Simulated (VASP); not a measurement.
Output of a VASP run:

### OSZICAR
```
       N       E                     dE             d eps       ncg     rms          rms(c)
DAV:   1     0.216733938124E+02    0.21673E+02   -0.34646E+03   480   0.787E+02
DAV:   2    -0.697442908931E+01   -0.28648E+02   -0.26935E+02   608   0.993E+01
DAV:   3    -0.778437384894E+01   -0.80994E+00   -0.80994E+00   560   0.230E+01
DAV:   4    -0.778713488116E+01   -0.27610E-02   -0.27610E-02   704   0.155E+00
DAV:   5    -0.778713843683E+01   -0.35557E-05   -0.35557E-05   600   0.413E-02    0.298E+00
DAV:   6    -0.752896610215E+01    0.25817E+00   -0.54241E-01   512   0.346E+00    0.190E+00
DAV:   7    -0.748603191405E+01    0.42934E-01   -0.23025E-01   592   0.241E+00    0.939E-01
DAV:   8    -0.748562774794E+01    0.40417E-03   -0.90890E-03   520   0.700E-01    0.203E-01
DAV:   9    -0.748559677781E+01    0.30970E-04   -0.11763E-04   680   0.835E-02    0.121E-01
DAV:  10    -0.748561743133E+01   -0.20654E-04   -0.15581E-04   568   0.712E-02    0.271E-02
DAV:  11    -0.748561216125E+01    0.52701E-05   -0.22383E-05   528   0.234E-02    0.990E-03
DAV:  12    -0.748561226543E+01   -0.10417E-06   -0.19316E-06   416   0.832E-03
   1 F= -.82283089E+01 E0= -.82283089E+01  d E =-.822831E+01
       N       E                     dE             d eps       ncg     rms          rms(c)
DAV:   1    -0.748634974543E+01   -0.73758E-03   -0.35555E-01   536   0.365E+00    0.724E-01
DAV:   2    -0.747197461295E+01    0.14375E-01   -0.32960E-02   480   0.975E-01    0.243E-01
DAV:   3    -0.746969654997E+01    0.22781E-02   -0.11864E-02   496   0.566E-01    0.147E-01
DAV:   4    -0.746966828705E+01    0.28263E-04   -0.11882E-04   504   0.875E-02    0.802E-02
DAV:   5    -0.746966008767E+01    0.81994E-05   -0.34169E-05   528   0.448E-02    0.132E-02
DAV:   6    -0.746965924866E+01    0.83901E-06   -0.31057E-07   344   0.570E-03
   2 F= -.82320759E+01 E0= -.82320759E+01  d E =-.376699E-02
       N       E                     dE             d eps       ncg     rms          rms(c)
DAV:   1    -0.747343902617E+01   -0.37789E-02   -0.90056E-03   536   0.575E-01    0.113E-01
DAV:   2    -0.747306858824E+01    0.37044E-03   -0.85446E-04   480   0.157E-01    0.387E-02
DAV:   3    -0.747300877244E+01    0.59816E-04   -0.30545E-04   512   0.907E-02    0.224E-02
DAV:   4    -0.747300741808E+01    0.13544E-05   -0.28311E-06   504   0.136E-02    0.129E-02
DAV:   5    -0.747300658149E+01    0.83659E-06   -0.80713E-07   264   0.722E-03
   3 F= -.82322184E+01 E0= -.82322184E+01  d E =-.390947E-02
```

OUTCAR:
```
------------------------ aborting loop because EDIFF is reached ----------------------------------------
 Edisp (eV)   -0.75921
  FORCE on cell =-STRESS in cart. coord.  units (eV):
  Direction    XX          YY          ZZ          XY          YZ          ZX
  --------------------------------------------------------------------------------------
  Total      -0.00036    -0.00036    -0.00036     0.00000    -0.00000     0.00000
  in kB      -0.01466    -0.01466    -0.01466     0.00000    -0.00000     0.00000
  external pressure =       -0.01 kB  Pullay stress =        0.00 kB
  volume of cell :       39.82
      direct lattice vectors                 reciprocal lattice vectors
     0.000000000  2.710357222  2.710357222    -0.184477528  0.184477528  0.184477528
     2.710357222  0.000000000  2.710357222     0.184477528 -0.184477528  0.184477528
     2.710357222  2.710357222 -0.000000000     0.184477528  0.184477528 -0.184477528
 POSITION                                       TOTAL-FORCE (eV/Angst)
 -----------------------------------------------------------------------------------
      0.00000      0.00000      0.00000         0.000000      0.000000      0.000000
      2.71036      2.71036      2.71036        -0.000000     -0.000000     -0.000000
 -----------------------------------------------------------------------------------
    total drift:                               -0.000000     -0.000000      0.000000
  FREE ENERGIE OF THE ION-ELECTRON SYSTEM (eV)
  ---------------------------------------------------
  free  energy   TOTEN  =        -8.2322183583 eV

  energy  without entropy=       -8.2322183583  energy(sigma->0) =       -8.23221836

 reached required accuracy - stopping structural energy minimisation
```
(Selected blocks of OUTCAR.)

File POSCAR:
```
MgSe
1
    0.0000000000     2.7300000000     2.7300000000
    2.7300000000     0.0000000000     2.7300000000
    2.7300000000     2.7300000000     0.0000000000
Mg Se
1 1
Direct
  0.0000000000   0.0000000000   0.0000000000
  0.5000000000   0.5000000000   0.5000000000
```

Question: Reconstruct the remaining input files.

Answer: Several could match; the one computed here: the input of the run itself, PBE GGA with D3 dispersion (Becke-Johnson damping), plane waves, VASP's PBE PAW potentials (set 64).

### INCAR
```
# general
SYSTEM   =  MgSe
PREC     =  Accurate
ENCUT    =  520   # plane-wave cut-off (eV)
LREAL    =  F
LASPH    =  T

# electronic loop
EDIFF    =  1E-6   # SCF stop (eV)
NELM     =  100   # most electronic steps
ALGO     =  Normal   # blocked Davidson
LMAXMIX  =  4

# smearing
ISMEAR   =  0   # Gaussian
SIGMA    =  0.05   # width (eV)

# functional
GGA      =  PE
IVDW     =  12   # D3, Becke-Johnson

# ions
IBRION   =  2
NSW      =  60   # most ionic steps
ISIF     =  3
EDIFFG   =  -0.01

# output
LWAVE    =  F
LCHARG   =  F
```

### KPOINTS
```
Automatic mesh
0
gamma
  8 8 8
0 0 0
```

POTCAR, in this order: Mg Se (PBE.64 set). Program: vasp_std.

Energy and stress use the plane-wave basis of the starting cell.

The compound is MgSe in the rock salt structure. This run relaxes it. Symmetry was kept, so distortions that lower it aren't found.
